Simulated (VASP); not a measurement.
Level of theory: RPBE GGA, VASP's PBE PAW potentials (set 64) (plane waves; VASP 6.6.1).

VASP ran on this input.

**KPOINTS**
```
Regular mesh
0
Gamma
 7 7 7
0 0 0
```

INCAR:
```
IBRION  =  2   # conjugate gradients
ALGO  =  Normal
NSW  =  30   # most ionic steps
PREC  =  Accurate
LCHARG  =  F
ENCUT  =  520
GGA  =  RP   # RPBE
ISMEAR  =  0   # Gaussian
EDIFFG  =  -0.01   # ionic stop
NELM  =  100   # most electronic steps
SIGMA  =  0.05
LASPH  =  T   # aspherical one-centre terms
ISIF  =  4
LWAVE  =  F
LREAL  =  F   # projection in real space or not
SYSTEM  =  Sb
LMAXMIX  =  4   # l cut-off of mixed one-centre charges
EDIFF  =  1E-7
```

**POSCAR**
```
Sb
1.0
  4.1651604304  -2.2276251401   0.0246584532
  4.1651604304   2.2276251401   0.0246584532
  2.9520898201   0.0000000000   3.6873631433
Sb
2
Cartesian
  2.6071488911  -0.0000000000   0.8634751494
  8.6752617898  -0.0000000000   2.8732049003
```

POTCAR, in this order: Sb (PBE.64 set). Program: vasp_std.

The resulting files:

**OUTCAR**
```
 ion  position               nearest neighbor table
   1  0.231  0.231  0.231-   2 2.99   2 2.99   2 2.99   2 3.54   2 3.54   2 3.54
   2  0.769  0.769  0.769-   1 2.99   1 2.99   1 2.99   1 3.54   1 3.54   1 3.54
  LATTYP: Found a trigonal (rhomboedric) cell.
 ALAT       =     4.7235032778
 COS(alpha) =     0.5551783717
 Subroutine PRICEL returns:
 Original cell was already a primitive cell.
 Subroutine GETGRP returns: Found 12 space group operations
The static configuration has the point symmetry D_3d.
The dynamic configuration has the point symmetry D_3d.
 Subroutine INISYM returns: Found 12 space group operations
 Subroutine IBZKPT returns following result:
 Found     44 irreducible k-points:

 Following reciprocal coordinates:
            Coordinates               Weight
  0.000000  0.000000  0.000000      1.000000
  0.142857  0.000000  0.000000      6.000000
  0.285714 -0.000000 -0.000000      6.000000
  0.428571  0.000000 -0.000000      6.000000
  0.142857  0.142857 -0.000000      6.000000
  0.285714  0.142857 -0.000000     12.000000
  0.428571  0.142857  0.000000     12.000000
 -0.428571  0.142857  0.000000     12.000000
 -0.285714  0.142857  0.000000     12.000000
 -0.142857  0.142857  0.000000      6.000000
  0.285714  0.285714 -0.000000      6.000000
  0.428571  0.285714 -0.000000     12.000000
 -0.428571  0.285714  0.000000     12.000000
 -0.285714  0.285714  0.000000      6.000000
  0.428571  0.428571 -0.000000      6.000000
 -0.428571  0.428571  0.000000      6.000000
  0.142857  0.142857  0.142857      2.000000
  0.285714  0.142857  0.142857      6.000000
  0.428571  0.142857  0.142857      6.000000
 -0.428571  0.142857  0.142857      6.000000
 -0.285714  0.142857  0.142857      6.000000
 -0.142857  0.142857  0.142857      6.000000
  0.285714  0.285714  0.142857      6.000000
  0.428571  0.285714  0.142857     12.000000
 -0.428571  0.285714  0.142857     12.000000
 -0.285714  0.285714  0.142857     12.000000
 -0.142857  0.285714  0.142857     12.000000
  0.428571  0.428571  0.142857      6.000000
 -0.428571  0.428571  0.142857     12.000000
 -0.285714  0.428571  0.142857     12.000000
 -0.142857  0.428571  0.142857     12.000000
 -0.428571 -0.428571  0.142857      6.000000
 -0.285714 -0.428571  0.142857     12.000000
 -0.285714 -0.285714  0.142857      6.000000
  0.285714  0.285714  0.285714      2.000000
  0.428571  0.285714  0.285714      6.000000
 -0.428571  0.285714  0.285714      6.000000
 -0.285714  0.285714  0.285714      6.000000
  0.428571  0.428571  0.285714      6.000000
 -0.428571  0.428571  0.285714     12.000000
   k-points           NKPTS =     44   k-points in BZ     NKDIM =     44   number of bands    NBANDS=      9
   number of dos      NEDOS =    301   number of ions     NIONS =      2
   total plane-waves  NPLWV =  46656
   dimension x,y,z NGX =    36 NGY =   36 NGZ =   36
   dimension x,y,z NGXF=    72 NGYF=   72 NGZF=   72
   ions per type =               2
   PREC   = accura    normal or accurate (medium, high low for compatibility)
   ISTART =      0    job   : 0-new  1-cont  2-samecut
   ICHARG =      2    charge: 1-file 2-atom 10-const
   ISPIN  =      1    spin polarized calculation?
   LNONCOLLINEAR =      F non collinear calculations
   LSORBIT =      F    spin-orbit coupling
   INIWAV =      1    electr: 0-lowe 1-rand  2-diag
   ENCUT  =  520.0 eV  38.22 Ry    6.18 a.u.   8.78  8.78  8.78*2*pi/ulx,y,z
   NELM   =    100;   NELMIN=  2; NELMDL= -5     # of ELM steps
   EDIFF  = 0.1E-06   stopping-criterion for ELM
   LREAL  =      F    real-space projection
   NLSPLINE    = F    spline interpolate recip. space projectors
...
```

### OSZICAR
```
       N       E                     dE             d eps       ncg     rms          rms(c)
DAV:   1     0.374248980716E+02    0.37425E+02   -0.35948E+03   792   0.863E+02
DAV:   2    -0.605196911804E+01   -0.43477E+02   -0.43010E+02  1122   0.120E+02
DAV:   3    -0.754239383288E+01   -0.14904E+01   -0.14858E+01   969   0.278E+01
DAV:   4    -0.755601460535E+01   -0.13621E-01   -0.13618E-01   927   0.306E+00
DAV:   5    -0.755616439718E+01   -0.14979E-03   -0.14979E-03   904   0.325E-01    0.268E+00
DAV:   6    -0.756318783138E+01   -0.70234E-02   -0.30062E-03   849   0.515E-01    0.162E+00
DAV:   7    -0.756761296042E+01   -0.44251E-02   -0.80867E-03   802   0.822E-01    0.111E-01
DAV:   8    -0.756790980655E+01   -0.29685E-03   -0.36898E-04   899   0.145E-01    0.266E-02
DAV:   9    -0.756799724786E+01   -0.87441E-04   -0.14572E-04   805   0.872E-02    0.675E-03
DAV:  10    -0.756800133636E+01   -0.40885E-05   -0.83656E-06   997   0.200E-02    0.308E-03
DAV:  11    -0.756800237825E+01   -0.10419E-05   -0.31775E-06   801   0.133E-02    0.326E-03
DAV:  12    -0.756800311300E+01   -0.73475E-06   -0.21461E-07   873   0.332E-03    0.369E-04
DAV:  13    -0.756800309377E+01    0.19228E-07   -0.27267E-08   420   0.125E-03
   1 F= -.75680031E+01 E0= -.75679984E+01  d E =-.756800E+01
       N       E                     dE             d eps       ncg     rms          rms(c)
DAV:   1    -0.756969400372E+01   -0.16909E-02   -0.43442E-02   809   0.125E+00    0.533E-02
DAV:   2    -0.756979735642E+01   -0.10335E-03   -0.10923E-03   853   0.272E-01    0.246E-02
DAV:   3    -0.756979488797E+01    0.24684E-05   -0.29097E-05   909   0.404E-02    0.938E-03
DAV:   4    -0.756979693708E+01   -0.20491E-05   -0.50610E-06   839   0.159E-02    0.358E-03
DAV:   5    -0.756979724160E+01   -0.30452E-06   -0.49784E-07   821   0.472E-03    0.848E-04
DAV:   6    -0.756979724388E+01   -0.22781E-08   -0.46196E-08   413   0.160E-03
   2 F= -.75697972E+01 E0= -.75697884E+01  d E =-.179415E-02
       N       E                     dE             d eps       ncg     rms          rms(c)
DAV:   1    -0.757079268383E+01   -0.99544E-03   -0.73619E-02   809   0.162E+00    0.711E-02
DAV:   2    -0.757096597707E+01   -0.17329E-03   -0.18613E-03   852   0.354E-01    0.320E-02
DAV:   3    -0.757095985871E+01    0.61184E-05   -0.49700E-05   907   0.526E-02    0.125E-02
DAV:   4    -0.757096273071E+01   -0.28720E-05   -0.92315E-06   837   0.212E-02    0.472E-03
DAV:   5    -0.757096318919E+01   -0.45849E-06   -0.87745E-07   821   0.633E-03    0.116E-03
DAV:   6    -0.757096320304E+01   -0.13848E-07   -0.81754E-08   449   0.213E-03
   3 F= -.75709632E+01 E0= -.75709446E+01  d E =-.296011E-02
       N       E                     dE             d eps       ncg     rms          rms(c)
DAV:   1    -0.757102499563E+01   -0.61806E-04   -0.86687E-03   809   0.558E-01    0.243E-02
DAV:   2    -0.757104639594E+01   -0.21400E-04   -0.21907E-04   852   0.121E-01    0.110E-02
DAV:   3    -0.757104651065E+01   -0.11471E-06   -0.61845E-06   904   0.183E-02    0.421E-03
DAV:   4    -0.757104731334E+01   -0.80269E-06   -0.10899E-06   840   0.726E-03    0.168E-03
DAV:   5    -0.757104743528E+01   -0.12194E-06   -0.10374E-07   450   0.220E-03    0.394E-04
DAV:   6    -0.757104743553E+01   -0.24772E-09   -0.13201E-08   396   0.938E-04
   4 F= -.75710474E+01 E0= -.75710239E+01  d E =-.304434E-02
       N       E                     dE             d eps       ncg     rms          rms(c)
DAV:   1    -0.757146675354E+01   -0.41932E-03   -0.14452E-02   809   0.690E-01    0.508E-02
DAV:   2    -0.757141307073E+01    0.53683E-04   -0.42641E-04   828   0.154E-01    0.299E-02
DAV:   3    -0.757138702191E+01    0.26049E-04   -0.16005E-04   958   0.743E-02    0.643E-03
DAV:   4    -0.757138841579E+01   -0.13939E-05   -0.12535E-05   810   0.275E-02    0.411E-03
DAV:   5    -0.757138890112E+01   -0.48533E-06   -0.12636E-06   873   0.845E-03    0.127E-03
DAV:   6    -0.757138899047E+01   -0.89353E-07   -0.72784E-08   438   0.205E-03
   5 F= -.75713890E+01 E0= -.75713418E+01  d E =-.341555E-03
       N       E                     dE             d eps       ncg     rms          rms(c)
DAV:   1    -0.757157799626E+01   -0.18910E-03   -0.12901E-02   810   0.652E-01    0.480E-02
DAV:   2    -0.757152899483E+01    0.49001E-04   -0.38276E-04   829   0.145E-01    0.283E-02
DAV:   3    -0.757150539150E+01    0.23603E-04   -0.14457E-04   949   0.706E-02    0.611E-03
DAV:   4    -0.757150665148E+01   -0.12600E-05   -0.11319E-05   811   0.261E-02    0.389E-03
DAV:   5    -0.757150709273E+01   -0.44125E-06   -0.11327E-06   859   0.801E-03    0.120E-03
DAV:   6    -0.757150717612E+01   -0.83398E-07   -0.66056E-08   431   0.195E-03
   6 F= -.75715072E+01 E0= -.75714230E+01  d E =-.459741E-03
```

File OUTCAR:
```
------------------------ aborting loop because EDIFF is reached ----------------------------------------
  FORCE on cell =-STRESS in cart. coord.  units (eV):
  Direction    XX          YY          ZZ          XY          YZ          ZX
  --------------------------------------------------------------------------------------
  Total       -0.2928652     -0.2982763     -0.2976828      0.0000000      0.0000000      0.0017922
  in kB       -6.8900418     -7.0173458     -7.0033830      0.0000000      0.0000000      0.0421638
  external PRESSURE =      -6.9702569 kB  Pullay stress =       0.0000000 kB
  volume of cell :       68.10
      direct lattice vectors                 reciprocal lattice vectors
     4.211217778 -2.213355830  0.048590958     0.119857750 -0.225901318 -0.097694896
     4.211217778  2.213355830  0.048590958     0.119857750  0.225901318 -0.097694896
     3.005917677  0.000000000  3.687833701    -0.003158495  0.000000000  0.273736361
 POSITION                                       TOTAL-FORCE (eV/Angst)
 -----------------------------------------------------------------------------------
      2.62358      0.00000      0.86892         0.001218      0.000000      0.000403
      8.80478      0.00000      2.91610        -0.001218     -0.000000     -0.000403
 -----------------------------------------------------------------------------------
    total drift:                                0.000000      0.000000      0.000000
  FREE ENERGIE OF THE ION-ELECTRON SYSTEM (eV)
  ---------------------------------------------------
  free  energy   TOTEN  =        -7.5715071761 eV

  energy  without entropy=       -7.5713387645  energy(sigma->0) =       -7.57142297

 reached required accuracy - stopping structural energy minimisation
```
(Selected blocks of OUTCAR.)

File CONTCAR:
```
Sb
   1.00000000000000
     4.2112177775066915   -2.2133558304607264    0.0485909581237889
     4.2112177775066915    2.2133558304607264    0.0485909581237889
     3.0059176768778761    0.0000000000000000    3.6878337008842044
  Sb
     2
Direct
     0.2295673672070470    0.2295673672070470    0.2295673672218353
     0.7704326327929530    0.7704326327929530    0.7704326327781646
```

### OUTCAR
```
 val. band max:        5.9313769285   @ k =   0.4286   0.2857   0.2857

 cond. band min:       6.0643498037   @ k =   0.4286   0.0000  -0.0000


 Fermi energy:         5.9978633667

 k-point     1 :       0.0000    0.0000    0.0000
  band No.  band energies     occupation
      1      -5.9526      2.00000
      2       0.6623      2.00000
      3       4.1213      2.00000
      4       4.4130      2.00000
      5       4.4130      2.00000
      6       7.6397      0.00000
      7       8.3898      0.00000
      8       8.3898      0.00000
      9      11.4069      0.00000

 k-point     2 :       0.1429    0.0000    0.0000
  band No.  band energies     occupation
      1      -5.7517      2.00000
      2       0.0435      2.00000
      3       4.1352      2.00000
      4       4.3236      2.00000
      5       4.5103      2.00000
      6       7.6265      0.00000
      7       7.9661      0.00000
      8       8.0978      0.00000
      9      10.7416      0.00000

 k-point     3 :       0.2857   -0.0000   -0.0000
  band No.  band energies     occupation
      1      -5.1613      2.00000
      2      -1.3027      2.00000
      3       4.0310      2.00000
      4       4.1545      2.00000
      5       4.9446      2.00000
      6       6.8215      0.00000
      7       7.2557      0.00000
      8       7.4611      0.00000
      9      11.2132      0.00000

 k-point     4 :       0.4286    0.0000   -0.0000
  band No.  band energies     occupation
      1      -4.2601      2.00000
      2      -2.7026      2.00000
      3       4.0447      2.00000
      4       4.0449      2.00000
      5       5.4508      2.00000
      6       6.0643      0.06004
      7       6.5028      0.00000
      8       7.0124      0.00000
      9      12.4672      0.00000

 k-point     5 :       0.1429    0.1429   -0.0000
  band No.  band energies     occupation
      1      -5.7064      2.00000
      2      -0.0354      2.00000
      3       3.6936      2.00000
...
```

Unless said otherwise, spin-orbit coupling is left out, though it shifts the bands of the heavy elements here.

The compound is Sb in the a7 structure. This cell is one point of a volume scan, at 1.03 of the reference volume. Symmetry was kept, so distortions that lower it aren't found. Antimony is a semimetal: the band edges in OUTCAR are taken only from the points of the 7×7×7 mesh, which misses the electron pockets at L, so the gap between them is no true band gap.
